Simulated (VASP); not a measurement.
# Si: formation energy of a vacancy on the Si site, part 5 of 6

Aim: the formation energy and local structure of a vacancy on the Si site in Si.

VASP 6.6.1, plane waves and PAW; the level of theory is named at each step.

So far. Step 5 (Relaxing the defect, charge 0): The run ended after 36 ionic steps, 0.565 eV below its first step, once the forces on the free atoms met EDIFFG = -0.03. Step 5 (Relaxing the defect, charge 0): The 4 first neighbours (Si) lie 2.36 Å from the site in the perfect crystal and 2.00 Å on average after the relaxation (-15.3 %).

## 6. Relaxing the defect, charge -1, spin collinear

This step: PBEsol, spin-polarised, with small moments to start from; plane waves and PAW (Si) (VASP 6.6.1).

This cell carries charge -1, set by NELECT and balanced by a uniform background.

Input file INCAR:

```
SYSTEM = Si
PREC = Normal
ENCUT = 300
EDIFF = 1E-05
NELM = 120
ISMEAR = 0
SIGMA = 0.05
LREAL = Auto
ALGO = Fast
GGA = PS
NELECT = 861
NBANDS = 581
ISPIN = 2
MAGMOM = 0 0 0 0 0 0 0 0 0 0 0 0 0 0 0 0 0 0 0 0 0 0 0 0 0 0 0 0 0 0 0 0 0 0 0 0 0 0 0 0 0 0 0 0 0 0 0 0 0 0 0 0 0 0 0 0 0 0 0 0 0 0 0 0 0 0 0 0 0 0 0 0 0 0 0 0 0 0 0 0 0 0 0 0 0 0 0 0 0 0 0 0 0 0 0 0 0 0 0 0 0 0 0 0 0 0 0 0.6 0 0 0 0 0 0 0 0 0 0 0 0 0 0 0 0 0 0 0 0 0 0 0 0 0 0 0 0 0 0 0 0 0 0 0 0 0.6 0 0 0 0 0 0 0 0 0 0 0 0 0 0 0 0 0 0 0 0 0.6 0 0 0 0 0 0 0 0 0 0 0 0 0 0 0 0 0 0 0 0 0 0 0 0 0 0 0 0 0 0 0 0 0 0 0 0 0 0 0 0 0 0.6 0 0 0 0 0 0 0
LORBIT = 11
LWAVE = True
LCHARG = .FALSE.
IBRION = 2
NSW = 50
ISIF = 2
EDIFFG = -0.03
POTIM = 0.4
MAXMIX = 40
ISYM = 0
```

Input file POSCAR:

```
Si
1.0
   16.3169580348      0.0000000000      0.0000000000
    0.0000000000     16.3169580348      0.0000000000
    0.0000000000      0.0000000000     16.3169580348
Si
215
Direct
    0.8333333300      0.1666666700      0.0000000000
    0.8333333300      0.0000000000      0.1666666700
    0.3333333300      0.0000000000      0.0000000000
    0.5000000000      0.1666666700      0.0000000000
    0.6666666700      0.3333333300      0.0000000000
[... 1 atom line left out ...]
    0.5000000000      0.0000000000      0.1666666700
    0.6666666700      0.1666666700      0.1666666700
[... 1 atom line left out ...]
    0.6666666700      0.0000000000      0.3333333300
[... 2 atom lines left out ...]
    0.0000000000      0.0000000000      0.0000000000
[... 3 atom lines left out ...]
    0.6666666700      0.6666666700      0.0000000000
    0.8333333300      0.8333333300      0.0000000000
[... 12 atom lines left out ...]
    0.6666666700      0.0000000000      0.6666666700
[... 1 atom line left out ...]
    0.8333333300      0.0000000000      0.8333333300
[... 3 atom lines left out ...]
    0.5000000000      0.8333333300      0.0000000000
[... 4 atom lines left out ...]
    0.6666666700      0.8333333300      0.1666666700
[... 15 atom lines left out ...]
    0.5000000000      0.0000000000      0.8333333300
    0.6666666700      0.1666666700      0.8333333300
[... 40 atom lines left out ...]
    0.6666666700      0.8333333300      0.8333333300
[... 7 atom lines left out ...]
    0.7488197100      0.0816632800      0.0826265300
    0.9166666700      0.2500000000      0.0833333300
    0.9166666700      0.0833333300      0.2500000000
    0.4166666700      0.0833333300      0.0833333300
    0.5833333300      0.2500000000      0.0833333300
[... 2 atom lines left out ...]
    0.5833333300      0.0833333300      0.2500000000
    0.7500000000      0.2500000000      0.2500000000
[... 8 atom lines left out ...]
    0.7500000000      0.7500000000      0.0833333300
    0.9166666700      0.9166666700      0.0833333300
[... 12 atom lines left out ...]
    0.7500000000      0.0833333300      0.7500000000
[... 1 atom line left out ...]
    0.9166666700      0.0833333300      0.9166666700
[... 2 atom lines left out ...]
    0.4166666700      0.7500000000      0.0833333300
    0.5865381300      0.9169905600      0.0829766900
[... 3 atom lines left out ...]
    0.5833333300      0.7500000000      0.2500000000
    0.7500000000      0.9166666700      0.2500000000
[... 11 atom lines left out ...]
    0.4166666700      0.0833333300      0.7500000000
    0.5833333300      0.2500000000      0.7500000000
[... 2 atom lines left out ...]
    0.5826361200      0.0843648300      0.9127397700
    0.7500000000      0.2500000000      0.9166666700
[... 5 atom lines left out ...]
    0.4166666700      0.9166666700      0.2500000000
[... 13 atom lines left out ...]
    0.7500000000      0.7500000000      0.7500000000
    0.9166666700      0.9166666700      0.7500000000
[... 1 atom line left out ...]
    0.4166666700      0.2500000000      0.9166666700
[... 12 atom lines left out ...]
    0.5833333300      0.9166666700      0.7500000000
[... 3 atom lines left out ...]
    0.5833333300      0.7500000000      0.9166666700
    0.7514319500      0.9161059700      0.9154149200
[... 5 atom lines left out ...]
    0.4166666700      0.9166666700      0.9166666700
    0.0833333300      0.9166666700      0.9166666700
```

Input file KPOINTS:

```
Automatic mesh
0
Gamma
1 1 1
0 0 0
```

The projector-augmented-wave data sets are Si (PBE family, release 64).

Launch:

```sh
export OMP_NUM_THREADS=5
mpirun -np 1 vasp_gam
```

What it wrote:

```text
[... set-up lines as in an earlier step ...]
 entering main loop
       N       E                     dE             d eps       ncg     rms          rms(c)
DAV:   1     0.313792894550E+04    0.31379E+04   -0.26776E+05  2324   0.839E+02
DAV:   2    -0.830404821765E+03   -0.39683E+04   -0.37100E+04  3024   0.179E+02
DAV:   3    -0.123548204644E+04   -0.40508E+03   -0.39736E+03  2872   0.527E+01
DAV:   4    -0.124597854358E+04   -0.10496E+02   -0.10419E+02  2816   0.104E+01
DAV:   5    -0.124625543723E+04   -0.27689E+00   -0.27631E+00  2840   0.169E+00BRMIX: very serious problems
 the old and the new charge density differ
 old charge density:   860.00000 new  861.00000
    0.524E+01
RMM:   6    -0.122942249689E+04    0.16833E+02   -0.87847E+00  2324   0.236E+00    0.315E+01
RMM:   7    -0.122174590127E+04    0.76766E+01   -0.20624E+01  2332   0.368E+00    0.211E+00
RMM:   8    -0.122195435404E+04   -0.20845E+00   -0.22989E+00  2383   0.142E+00    0.156E+00
RMM:   9    -0.122198316092E+04   -0.28807E-01   -0.43649E-01  2356   0.605E-01    0.131E+00
RMM:  10    -0.122198068994E+04    0.24710E-02   -0.73651E-02  2324   0.269E-01    0.716E-01
RMM:  11    -0.122198751482E+04   -0.68249E-02   -0.27599E-02  2332   0.164E-01    0.143E-01
RMM:  12    -0.122198859584E+04   -0.10810E-02   -0.62644E-03  2399   0.797E-02    0.198E-01
RMM:  13    -0.122198889950E+04   -0.30366E-03   -0.14290E-03  2411   0.337E-02    0.122E-01
RMM:  14    -0.122198905000E+04   -0.15050E-03   -0.50936E-04  2371   0.227E-02    0.616E-02
RMM:  15    -0.122198905169E+04   -0.16912E-05   -0.12215E-04  2264   0.102E-02    0.289E-02
RMM:  16    -0.122198905378E+04   -0.20899E-05   -0.34687E-05  1636   0.546E-03
   1 F= -.12219891E+04 E0= -.12219849E+04  d E =-.122199E+04  mag=     2.9620
 curvature:   0.00 expect dE= 0.000E+00 dE for cont linesearch  0.000E+00
 trial: gam= 0.00000 g(F)=  0.631E-01 g(S)=  0.000E+00 ort = 0.000E+00 (trialstep = 0.100E+01)
 search vector abs. value=  0.631E-01
 bond charge predicted
       N       E                     dE             d eps       ncg     rms          rms(c)
DAV:   1    -0.122203572447E+04   -0.46673E-01   -0.57157E-01  2792   0.640E-01    0.364E-01
RMM:   2    -0.122203841429E+04   -0.26898E-02   -0.31291E-02  2324   0.171E-01    0.194E-01
RMM:   3    -0.122203862606E+04   -0.21177E-03   -0.55134E-03  2344   0.787E-02    0.756E-02
RMM:   4    -0.122203864505E+04   -0.18993E-04   -0.10623E-03  2378   0.354E-02    0.508E-02
RMM:   5    -0.122203864747E+04   -0.24204E-05   -0.26502E-04  2367   0.173E-02    0.260E-02
RMM:   6    -0.122203865119E+04   -0.37179E-05   -0.67541E-05  1968   0.853E-03
   2 F= -.12220387E+04 E0= -.12220354E+04  d E =-.495974E-01  mag=     2.9734
[... from here on, the cycles between the ionic steps are left out ...]
   3 F= -.12220613E+04 E0= -.12220589E+04  d E =-.722002E-01  mag=     2.9823
   4 F= -.12221060E+04 E0= -.12221045E+04  d E =-.447070E-01  mag=     2.9857
   5 F= -.12221805E+04 E0= -.12221802E+04  d E =-.119246E+00  mag=     3.0075
   6 F= -.12221850E+04 E0= -.12221849E+04  d E =-.123779E+00  mag=     3.0023
   7 F= -.12222205E+04 E0= -.12222204E+04  d E =-.354402E-01  mag=     2.9999
   8 F= -.12222704E+04 E0= -.12222704E+04  d E =-.854141E-01  mag=     2.9963
   9 F= -.12222917E+04 E0= -.12222916E+04  d E =-.212171E-01  mag=     2.9998
  10 F= -.12223014E+04 E0= -.12223013E+04  d E =-.309408E-01  mag=     3.0007
  11 F= -.12223111E+04 E0= -.12223110E+04  d E =-.972280E-02  mag=     2.9990
  12 F= -.12223134E+04 E0= -.12223133E+04  d E =-.119944E-01  mag=     2.9994
  13 F= -.12223179E+04 E0= -.12223178E+04  d E =-.451807E-02  mag=     3.0000
  14 F= -.12223191E+04 E0= -.12223191E+04  d E =-.573337E-02  mag=     2.9997
 curvature:  -2.10 expect dE=-0.331E-02 dE for cont linesearch -0.197E-04
 trial: gam= 0.44934 g(F)=  0.158E-02 g(S)=  0.000E+00 ort = 0.225E-03 (trialstep = 0.185E+01)
 search vector abs. value=  0.287E-02
 bond charge predicted
       N       E                     dE             d eps       ncg     rms          rms(c)
DAV:   1    -0.122232070875E+04   -0.16004E-02   -0.69331E-02  2472   0.261E-01    0.124E-01
RMM:   2    -0.122232099096E+04   -0.28221E-03   -0.34774E-03  2324   0.660E-02    0.756E-02
RMM:   3    -0.122232103414E+04   -0.43184E-04   -0.65971E-04  2355   0.298E-02    0.603E-02
RMM:   4    -0.122232103778E+04   -0.36381E-05   -0.11202E-04  2376   0.128E-02    0.385E-02
RMM:   5    -0.122232103166E+04    0.61191E-05   -0.23639E-05  1517   0.594E-03
  15 F= -.12223210E+04 E0= -.12223210E+04  d E =-.191634E-02  mag=     2.9982
 trial-energy change:   -0.001916  1 .order   -0.001877   -0.003102   -0.000652
 step:   2.3415(harm=  2.3415)  dis= 0.00372  next Energy= -1222.321079 (dE=-0.196E-02)
 reached required accuracy - stopping structural energy minimisation
 writing wavefunctions
```

Run time: 20 min. Hardware: 1 × NVIDIA H100 80GB HBM3, 81559 MiB with 1 MPI rank of AMD EPYC 7R13 (Zen 3), card shared with another run, shared host; peak memory 2.7 GiB.

From OUTCAR (step 6):

```text
NELECT = 861

 ion  position               nearest neighbor table
   1  0.833  0.167  0.000- 167 2.36 109 2.36 141 2.36 108 2.38
   2  0.833  0.000  0.167- 150 2.36 110 2.36 126 2.36 108 2.36
   3  0.333  0.000  0.000- 170 2.36 189 2.36 111 2.36 214 2.36
   4  0.500  0.167  0.000- 112 2.36 190 2.36 111 2.36 166 2.38
   5  0.667  0.333  0.000- 167 2.36 113 2.36 112 2.36 191 2.36
   6  0.833  0.500  0.000- 113 2.36 192 2.36 168 2.36 114 2.36
   7  0.500  0.000  0.167- 115 2.36 173 2.36 111 2.36 145 2.39
   8  0.667  0.167  0.167- 116 2.36 115 2.36 112 2.36 108 2.37
   9  0.833  0.333  0.167- 116 2.36 113 2.36 109 2.36 117 2.36
  10  0.667  0.000  0.333- 150 2.36 118 2.36 115 2.36 177 2.36
  11  0.833  0.167  0.333- 116 2.36 110 2.36 118 2.36 119 2.36
  12  0.833  0.000  0.500- 118 2.36 182 2.36 156 2.36 120 2.36
  13  0.000  0.000  0.000- 121 2.36 126 2.36 141 2.36 215 2.36
  14  0.167  0.167  0.000- 122 2.36 189 2.36 204 2.36 121 2.36
  15  0.333  0.333  0.000- 122 2.36 190 2.36 205 2.36 123 2.36
  16  0.500  0.500  0.000- 123 2.36 124 2.36 191 2.36 206 2.36
  17  0.667  0.667  0.000- 125 2.36 192 2.36 207 2.36 124 2.36
  18  0.833  0.833  0.000- 208 2.35 125 2.36 193 2.36 126 2.36
  19  0.167  0.000  0.167- 127 2.36 170 2.36 194 2.36 121 2.36
  20  0.333  0.167  0.167- 122 2.36 127 2.36 128 2.36 111 2.36
  21  0.500  0.333  0.167- 128 2.36 112 2.36 129 2.36 123 2.36
  22  0.667  0.500  0.167- 130 2.36 129 2.36 113 2.36 124 2.36
  23  0.833  0.667  0.167- 125 2.36 130 2.36 131 2.36 114 2.36
  24  0.333  0.000  0.333- 127 2.36 173 2.36 196 2.36 132 2.36
  25  0.500  0.167  0.333- 128 2.36 115 2.36 133 2.36 132 2.36
[...]
214  0.417  0.917  0.917-   3 2.36  37 2.36  58 2.36 106 2.36
 215  0.083  0.917  0.917-  13 2.36  62 2.36  81 2.36 107 2.36

   k-points           NKPTS =      1   k-points in BZ     NKDIM =      1   number of bands    NBANDS=    581

 E-fermi :   6.1506

 spin component 1
 k-point     1 :       0.0000    0.0000    0.0000
  band No.  band energies     occupation
    ...
    429       5.5707      1.00000
    430       6.0181      0.99991
    431       6.0222      0.99986
    432       6.0261      0.99979
    433       6.2978      0.00002
    434       6.2983      0.00001
    435       6.3048      0.00001
    436       6.3050      0.00001
    437       6.3052      0.00001
    438       6.3058      0.00001
    ...

 spin component 2
 k-point     1 :       0.0000    0.0000    0.0000
  band No.  band energies     occupation
    ...
    425       5.2077      1.00000
    426       5.2090      1.00000
    427       5.6219      1.00000
    428       5.6224      1.00000
    429       5.6230      1.00000
    430       6.2785      0.00015
    431       6.2803      0.00012
    432       6.2820      0.00010
    433       6.3052      0.00001
    434       6.3057      0.00001
    ...

  Total       -5.9227382     -5.9044925     -5.9121168     -0.2121458     -0.0610467     -0.0052789
  in kB       -2.1843163     -2.1775873     -2.1803991     -0.0782397     -0.0225141     -0.0019469
  external PRESSURE =      -2.1807676 kB  Pullay stress =       0.0000000 kB

 POSITION                                       TOTAL-FORCE (eV/Angst)
 -----------------------------------------------------------------------------------
     13.53215      2.65248      0.02253         0.001055      0.005448      0.000343
     13.53412      0.02089      2.65478         0.001032     -0.001398      0.006566
      5.45483      0.00037     16.31690        -0.000549     -0.004534     -0.001602
      8.21651      2.66180     16.29599         0.009337     -0.010614     -0.002899
     10.87775      5.42256     16.31639         0.003979      0.002638     -0.000127
     13.59362      8.15851     16.31693         0.003040     -0.002563      0.002010
      8.22325     16.29556      2.65542         0.002543      0.000010      0.003322
     10.90266      2.65489      2.65567         0.002182      0.002421      0.003798
     13.59181      5.42477      2.71273         0.001511     -0.000577      0.000202
     10.87776     16.31665      5.42324         0.002658     -0.000908     -0.000609
     13.59183      2.71263      5.42510         0.001275      0.001915     -0.001688
     13.59358     16.31686      8.15830         0.003341      0.002977     -0.000368
     16.30211     16.31641      0.00012         0.003969      0.001431      0.001569
      2.71937      2.71596     16.31663         0.003477      0.003056      0.003119
      5.45218      5.42636     16.31446         0.002715     -0.001129      0.007921
      8.16204      8.15839      0.00012        -0.001865      0.000150      0.001986
     10.87797     10.89389      0.00030         0.003272     -0.000621      0.003992
     13.53813     13.65750     16.29572        -0.003181      0.003289      0.002236
      2.71927     16.31650      2.71595         0.005184      0.000964      0.001811
      5.44809      2.71218      2.71243        -0.003207      0.005268      0.003813
      8.16558      5.42892      2.71219        -0.003810      0.001797      0.001862
     10.87854      8.15769      2.71566        -0.000505     -0.000631      0.000271
     13.59078     10.88653      2.71303         0.004184      0.000862     -0.003116
      5.45519     16.31516      5.42372         0.002335      0.002458     -0.004140
[...]
-----------------------------------------------------------------------------------
    total drift:                                0.073009      0.001143      0.019675

  FREE ENERGIE OF THE ION-ELECTRON SYSTEM (eV)
  ---------------------------------------------------
  free  energy   TOTEN  =     -1222.3210316595 eV

  energy  without entropy=    -1222.3209082781  energy(sigma->0) =    -1222.32096997

 magnetization (x)
# of ion       s       p       d       tot
------------------------------------------
    1        0.003   0.015   0.000   0.018
    2        0.003   0.015   0.000   0.018
    3       -0.000  -0.000   0.000  -0.000
    4        0.003   0.015   0.000   0.017
    5       -0.000  -0.000   0.000  -0.000
    6       -0.000   0.000   0.000   0.000
    7        0.003   0.015   0.000   0.018
    8        0.003   0.015   0.000   0.018
    9       -0.000   0.000   0.000   0.000
   10       -0.000  -0.000   0.000  -0.000
   11       -0.000   0.000   0.000   0.000
   12       -0.000   0.000   0.000   0.000
   13       -0.000  -0.000   0.000  -0.000
   14       -0.000   0.000   0.000   0.000
   15        0.001   0.005   0.000   0.006
   16       -0.000   0.000   0.000   0.000
   17       -0.000  -0.000   0.000  -0.000
   18        0.003   0.015   0.000   0.017
   19       -0.000   0.000   0.000   0.000
   20        0.000   0.003   0.000   0.003
   21        0.000   0.003   0.000   0.003
   22       -0.000   0.000   0.000   0.000
   23        0.000   0.003   0.000   0.003
[...]
--------------------------------------------------
tot          0.272   0.958   0.000   1.230

[... 5 parts as in an earlier step ...]

[... 3 further parts left out ...]
```

[end of part 5 of 6]

[Lines on the potential files, build, host, timing and source positions are cut from VASP's logs without a mark.]

[Logs are printed without paths, hosts, clocks, repeated set-up lines and the standing remarks that a program may print on its own settings, such as how far it seeks lower states.]

[Hosts, paths, dates, database ids (printed as entryN), source tags and the programs' standing remarks are cut or masked in the printed files.]

[In band tables of VASP the shares of atoms and orbitals are scaled to a sum of 1 inside the atoms' spheres.]

[Runs that stopped without an error message from VASP are left out.]
